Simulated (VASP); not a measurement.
# BiCl3 (Pm-3m) in VASP: notebook

The runs below take BiCl3 through single point, with PBEsol.

All numbers are computed with VASP 6.6.1; they aren't measurements. Logs are shortened: lines on timing, memory, paths and dates and some standing lists are left out, and cuts for length are marked.

**1. The cell of the first run**

The structure is cubic, space group Pm-3m (No. 221). Conventional cell: a = 5.291 Å, b = 5.291 Å, c = 5.291 Å, α = 90.00°, β = 90.00°, γ = 90.00°. Bi (site symmetry m-3m) has 6 Cl at 2.65 Å within 3.5 Å. Within 3.5 Å of Cl (site symmetry 4/mmm) lie 2 Bi at 2.65 Å.

**2. Single point, PBEsol (37.04 Å³/atom)**

File INCAR:

```
PREC = Accurate ; ENCUT = 520
EDIFF = 1E-6 ; ISMEAR = 0
SIGMA = 0.05 ; LREAL = F
LASPH = T ; NELM = 80
ALGO = Normal ; ISIF = 2
LWAVE = F ; LCHARG = T
GGA = PS ; LELF = T
LVHAR = T ; NBANDS = 26
```

File KPOINTS:

```
Automatic mesh
0
Gamma
  6 6 6
```

File POSCAR:

```
BiCl3
1.0
    5.2914402857      0.0000000000      0.0000000000
    0.0000000000      5.2914402857      0.0000000000
    0.0000000000      0.0000000000      5.2914402857
Bi Cl
1 3
Direct
    0.0000000000      0.0000000000      0.0000000000
    0.5000000000      0.0000000000      0.0000000000
    0.0000000000      0.0000000000      0.5000000000
    0.0000000000      0.5000000000      0.0000000000
```

Potentials or basis: VASP PAW PBE potentials, release 64 (Bi_d, Cl).

Command:

```sh
$ cat potpaw_PBE.64/Bi_d/POTCAR potpaw_PBE.64/Cl/POTCAR > POTCAR
$ mpirun -np 1 vasp_std > vasp.out
```

OUTCAR:

```text
PREC = Accurate
   ENCUT = 520
   EDIFF = 1E-6
   ISMEAR = 0
   LREAL = F
   LASPH = T
   NELM = 80
   ISIF = 2
   GGA = PS

 ion  position               nearest neighbor table
   1  0.000  0.000  0.000-   2 2.65   3 2.65   4 2.65   3 2.65   4 2.65   2 2.65
   2  0.500  0.000  0.000-   1 2.65   1 2.65
   3  0.000  0.000  0.500-   1 2.65   1 2.65
   4  0.000  0.500  0.000-   1 2.65   1 2.65

  LATTYP: Found a simple cubic cell.
 ALAT       =     5.2914402857

  Lattice vectors:

 A1 = (   5.2914402857,   0.0000000000,   0.0000000000)
 A2 = (   0.0000000000,   5.2914402857,   0.0000000000)
 A3 = (   0.0000000000,   0.0000000000,   5.2914402857)

Analysis of symmetry for initial positions (statically):
=====================================================================
 Subroutine PRICEL returns:
 Original cell was already a primitive cell.

 Routine SETGRP: Setting up the symmetry group for a
 simple cubic supercell.

 Subroutine GETGRP returns: Found 48 space group operations
 (whereof 48 operations were pure point group operations)
 out of a pool of 48 trial point group operations.

The static configuration has the point symmetry O_h .

Analysis of symmetry for dynamics (positions and initial velocities):
=====================================================================
 Subroutine PRICEL returns:
 Original cell was already a primitive cell.

 Routine SETGRP: Setting up the symmetry group for a
 simple cubic supercell.

 Subroutine GETGRP returns: Found 48 space group operations
 (whereof 48 operations were pure point group operations)
 out of a pool of 48 trial point group operations.

The dynamic configuration has the point symmetry O_h .

 Subroutine INISYM returns: Found 48 space group operations
 (whereof 48 operations are pure point group operations),
 and found     1 'primitive' translations

----------------------------------------------------------------------------------------

                                     Primitive cell

  volume of cell :     148.1568

  direct lattice vectors                    reciprocal lattice vectors
     5.291440286  0.000000000  0.000000000     0.188984463  0.000000000  0.000000000
[... 81 lines left out ...]
   LSORBIT =      F    spin-orbit coupling
   LASPH  =      T    aspherical Exc in radial PAW
   ENCUT  =  520.0 eV  38.22 Ry    6.18 a.u.   9.84  9.84  9.84*2*pi/ulx,y,z
   NELM   =     80;   NELMIN=  2; NELMDL= -5     # of ELM steps
   EDIFF  = 0.1E-05   stopping-criterion for ELM
   LREAL  =      F    real-space projection
   EDIFFG = 0.1E-04   stopping-criterion for IOM
   NSW    =      0    number of steps for IOM
   IBRION =     -1    ionic relax: 0-MD 1-quasi-New 2-CG
   NFREE  =      0    steps in history (QN), initial steepest desc. (CG)
   ISIF   =      2    stress and relaxation
   ISYM   =      2    0-nonsym 1-usesym 2-fastsym
   POTIM  = 0.5000    time-step for ionic-motion
   TEBEG  =    0.0;   TEEND  =   0.0 temperature during run
   PSTRESS=    0.0 pullay stress
   NELECT =      36.0000    total number of electrons
   NUPDOWN=      -1.0000    fix difference up-down
   EMIN   =  10.00;   EMAX   =-10.00  energy-range for DOS
   EFERMI =   0.00;   METHOD = LEGACY
   ISMEAR =     0;   SIGMA  =   0.05  broadening in eV -4-tet -1-fermi 0-gaus
   EFERMI_NEDOS =   21; number of points for ismear=-14 and -15
   IALGO  =     38    algorithm
   IMIX   =      4    mixing-type and parameters
     AMIX     =   0.40;   BMIX     =  1.00
     AMIX_MAG =   1.60;   BMIX_MAG =  1.00
  volume/ion in A,a.u.               =      37.04       249.95
  Fermi-wavevector in a.u.,A,eV,Ry     =   1.021571  1.930489 14.199131  1.043607
  Thomas-Fermi vector in A             =   2.155203
   LORBIT       =      0    0 simple, 1 ext, 2 COOP (PROOUT), +10 PAW based schemes
   GGA     = PS    functional components
   LHFCALC =     F    Hartree Fock is set to
   AEXX    =    0.0000 exact exchange contribution
   IVDW    =     0    specifies the selected vdW correction
   LEPSILON=     F    determine dielectric tensor
   LRPA    =     F    only Hartree local field effects (RPA)
 non-spin polarized calculation
 Gauss-broadening in eV      SIGMA  =   0.05
  energy-cutoff  :      520.00
  volume of cell :      148.16
 maximum number of plane-waves:      4032
 NGX is ok and might be reduce to    40
   NGX = 19   NGY = 19   NGZ = 19

 number of electron      35.9999998 magnetization

 Free energy of the ion-electron system (eV)
  ---------------------------------------------------
  ext. energy  EPLUGINS =         0.00000000
  ---------------------------------------------------
  free energy    TOTEN  =       -13.78938072 eV

  energy without entropy =      -13.78938072  energy(sigma->0) =      -13.78938072

 E-fermi :   0.5392     XC(G=0):  -7.0839

 val. band max:        0.3147586978   @ k =   0.5000   0.5000   0.5000
 cond. band min:       1.2059940972   @ k =   0.5000   0.5000   0.5000
 fundamental gap:      0.8912353994
 Fermi energy:         0.5391754582

 k-point     1 :       0.0000    0.0000    0.0000
  band No.  band energies     occupation
      1     -23.0328      2.00000
      2     -23.0328      2.00000
      3     -22.9415      2.00000
      4     -22.9415      2.00000
      5     -22.9415      2.00000
      6     -15.4526      2.00000
[... 569 lines left out ...]
     25       9.4829      0.00000
     26      10.0423      0.00000

------------------------ aborting loop because EDIFF is reached ----------------------------------------

  FORCE on cell =-STRESS in cart. coord.  units (eV):
  Direction    XX          YY          ZZ          XY          YZ          ZX
  --------------------------------------------------------------------------------------
  -------------------------------------------------------------------------------------
  Total        1.4936064      1.4936064      1.4936064     -0.0000000      0.0000000     -0.0000000
  in kB       16.1519531     16.1519531     16.1519531     -0.0000000      0.0000000     -0.0000000
  external PRESSURE =      16.1519531 kB  Pullay stress =       0.0000000 kB

 VOLUME and BASIS-vectors are now :
 -----------------------------------------------------------------------------
  energy-cutoff  :      520.00
  volume of cell :      148.16
      direct lattice vectors                 reciprocal lattice vectors
     5.291440286  0.000000000  0.000000000     0.188984463  0.000000000  0.000000000
     0.000000000  5.291440286  0.000000000     0.000000000  0.188984463  0.000000000
     0.000000000  0.000000000  5.291440286     0.000000000  0.000000000  0.188984463

 POSITION                                       TOTAL-FORCE (eV/Angst)
 -----------------------------------------------------------------------------------
      0.00000      0.00000      0.00000         0.000000      0.000000      0.000000
      2.64572      0.00000      0.00000         0.000000      0.000000      0.000000
      0.00000      0.00000      2.64572         0.000000      0.000000      0.000000
      0.00000      2.64572      0.00000         0.000000      0.000000      0.000000
 -----------------------------------------------------------------------------------
    total drift:                               -0.000000      0.000000     -0.000000

  FREE ENERGIE OF THE ION-ELECTRON SYSTEM (eV)
  ---------------------------------------------------
  free  energy   TOTEN  =       -13.7893807210 eV

  energy  without entropy=      -13.7893807210  energy(sigma->0) =      -13.78938072
```

OSZICAR:

```text
N       E                     dE             d eps       ncg     rms          rms(c)
DAV:   1     0.331700984035E+03    0.33170E+03   -0.16230E+04  1040   0.126E+03
DAV:   2     0.222117847452E+02   -0.30949E+03   -0.29507E+03  1262   0.312E+02
DAV:   3    -0.136954847633E+02   -0.35907E+02   -0.35658E+02  1260   0.122E+02
DAV:   4    -0.147642365659E+02   -0.10688E+01   -0.10666E+01  1296   0.254E+01
DAV:   5    -0.148066995234E+02   -0.42463E-01   -0.42454E-01  1516   0.462E+00    0.688E+00
DAV:   6    -0.138940491248E+02    0.91265E+00   -0.12451E+00  1586   0.912E+00    0.432E+00
DAV:   7    -0.137965924380E+02    0.97457E-01   -0.49949E-01  1524   0.412E+00    0.182E+00
DAV:   8    -0.137907667411E+02    0.58257E-02   -0.76680E-02  1284   0.209E+00    0.270E-01
DAV:   9    -0.137892639524E+02    0.15028E-02   -0.80520E-03  1678   0.781E-01    0.116E-01
DAV:  10    -0.137893629043E+02   -0.98952E-04   -0.13592E-03  1162   0.245E-01    0.674E-02
DAV:  11    -0.137893946086E+02   -0.31704E-04   -0.19435E-04  1234   0.869E-02    0.120E-02
DAV:  12    -0.137893840079E+02    0.10601E-04   -0.14849E-05  1288   0.254E-02    0.512E-03
DAV:  13    -0.137893811090E+02    0.28988E-05   -0.26112E-06   962   0.990E-03    0.192E-03
DAV:  14    -0.137893807210E+02    0.38804E-06   -0.35795E-07   896   0.663E-03
   1 F= -.13789381E+02 E0= -.13789381E+02  d E =-.232816E-12
```

stdout:

```text
POSCAR found type information on POSCAR BiCl
 POSCAR found :  2 types and       4 ions
 scaLAPACK will be used
 -----------------------------------------------------------------------------
|                                                                             |
|                                                                             |
|     You enforced a specific xc type in the INCAR file but a different       |
|     I HOPE YOU KNOW WHAT YOU ARE DOING!                                     |
|                                                                             |
 -----------------------------------------------------------------------------

 LDA part: xc-table for (Slater+PW92), standard interpolation
 POSCAR, INCAR and KPOINTS ok, starting setup
 FFT: planning ... GRIDC
 FFT: planning ... GRID_SOFT
 FFT: planning ... GRID
 WAVECAR not read
 entering main loop
```

Run time: 33 s. Hardware: 1 thread of Intel Xeon 6975P-C (Granite Rapids), shared host; peak memory 0.26 GiB.

Results:

```
Free energy            : -13.7894 eV
Pressure               : 1.6 GPa
Band gap on the k mesh : 0.89 eV
```

Caveat: the PAW data sets were made with another functional, which shifts forces and pressure a little; spin-orbit coupling is left out, which moves the levels of the heavy elements. A k mesh can miss the band edges.

**3. Single point, PBEsol (37.81 Å³/atom)**

This run uses another cell than the first one, of 37.81 Å³/atom.

File INCAR:

```
SYSTEM = BiCl3
PREC = Accurate ; ENCUT = 520
EDIFF = 1E-7 ; ISMEAR = 0
SIGMA = 0.05 ; LREAL = .FALSE.
LASPH = .TRUE. ; NELM = 80
ALGO = Normal ; ISIF = 2
LWAVE = .FALSE. ; LCHARG = .FALSE.
GGA = PS ; NBANDS = 26
```

File KPOINTS:

```
regular mesh
0
G
  6 6 6
  0 0 0
```

File POSCAR:

```
BiCl3
1.0
    5.3279341305      0.0000000000      0.0000000000
    0.0000000000      5.3279341305      0.0000000000
    0.0000000000      0.0000000000      5.3279341305
Bi Cl
1 3
Direct
    0.0000000000      0.0000000000      0.0000000000
    0.5000000000      0.0000000000      0.0000000000
    0.0000000000      0.0000000000      0.5000000000
    0.0000000000      0.5000000000      0.0000000000
```

Potentials or basis: VASP PAW PBE potentials, release 64 (Bi_d, Cl).

Command:

```sh
$ cat potpaw_PBE.64/Bi_d/POTCAR potpaw_PBE.64/Cl/POTCAR > POTCAR
$ mpirun -np 1 vasp_std > vasp.out
```

OUTCAR:

```text
SYSTEM = BiCl3
   PREC = Accurate
   ENCUT = 520
   EDIFF = 1E-7
   ISMEAR = 0
   LREAL = .FALSE.
   LASPH = .TRUE.
   NELM = 80
   ISIF = 2
   GGA = PS

 ion  position               nearest neighbor table
   1  0.000  0.000  0.000-   2 2.66   3 2.66   4 2.66   3 2.66   4 2.66   2 2.66
   2  0.500  0.000  0.000-   1 2.66   1 2.66
   3  0.000  0.000  0.500-   1 2.66   1 2.66
   4  0.000  0.500  0.000-   1 2.66   1 2.66

  LATTYP: Found a simple cubic cell.
 ALAT       =     5.3279341305

[... 769 lines left out ...]
  FORCE on cell =-STRESS in cart. coord.  units (eV):
  Direction    XX          YY          ZZ          XY          YZ          ZX
  --------------------------------------------------------------------------------------
  -------------------------------------------------------------------------------------
  Total        0.7249610      0.7249610      0.7249610     -0.0000000      0.0000000      0.0000000
  in kB        7.6797786      7.6797786      7.6797786     -0.0000000      0.0000000      0.0000000
  external PRESSURE =       7.6797786 kB  Pullay stress =       0.0000000 kB

 VOLUME and BASIS-vectors are now :
 -----------------------------------------------------------------------------
  energy-cutoff  :      520.00
  volume of cell :      151.24
      direct lattice vectors                 reciprocal lattice vectors
     5.327934131  0.000000000  0.000000000     0.187690008  0.000000000  0.000000000
     0.000000000  5.327934131  0.000000000     0.000000000  0.187690008  0.000000000
     0.000000000  0.000000000  5.327934131     0.000000000  0.000000000  0.187690008

 POSITION                                       TOTAL-FORCE (eV/Angst)
 -----------------------------------------------------------------------------------
      0.00000      0.00000      0.00000         0.000000      0.000000      0.000000
      2.66397      0.00000      0.00000         0.000000      0.000000      0.000000
      0.00000      0.00000      2.66397         0.000000      0.000000      0.000000
      0.00000      2.66397      0.00000         0.000000      0.000000      0.000000
 -----------------------------------------------------------------------------------
    total drift:                                0.000000      0.000000     -0.000000

  FREE ENERGIE OF THE ION-ELECTRON SYSTEM (eV)
  ---------------------------------------------------
  free  energy   TOTEN  =       -13.8131711722 eV

  energy  without entropy=      -13.8131711722  energy(sigma->0) =      -13.81317117
```

stdout:

```text
POSCAR found type information on POSCAR BiCl
 POSCAR found :  2 types and       4 ions
 scaLAPACK will be used
 -----------------------------------------------------------------------------
|                                                                             |
|                                                                             |
|     You enforced a specific xc type in the INCAR file but a different       |
|     I HOPE YOU KNOW WHAT YOU ARE DOING!                                     |
|                                                                             |
 -----------------------------------------------------------------------------

 LDA part: xc-table for (Slater+PW92), standard interpolation
 POSCAR, INCAR and KPOINTS ok, starting setup
 FFT: planning ... GRIDC
 FFT: planning ... GRID_SOFT
 FFT: planning ... GRID
 WAVECAR not read
 entering main loop
```

It took 38 s on 1 thread of Intel Xeon 6975P-C (Granite Rapids), shared host; peak memory 0.26 GiB.

What came out:

```
Free energy            : -13.8132 eV
Pressure               : 0.8 GPa
Band gap on the k mesh : 0.97 eV
```

Caveat: the PAW data sets were made with another functional, which shifts forces and pressure a little; spin-orbit coupling is left out, which moves the levels of the heavy elements. A k mesh can miss the band edges.

[end of part 1 of 2]
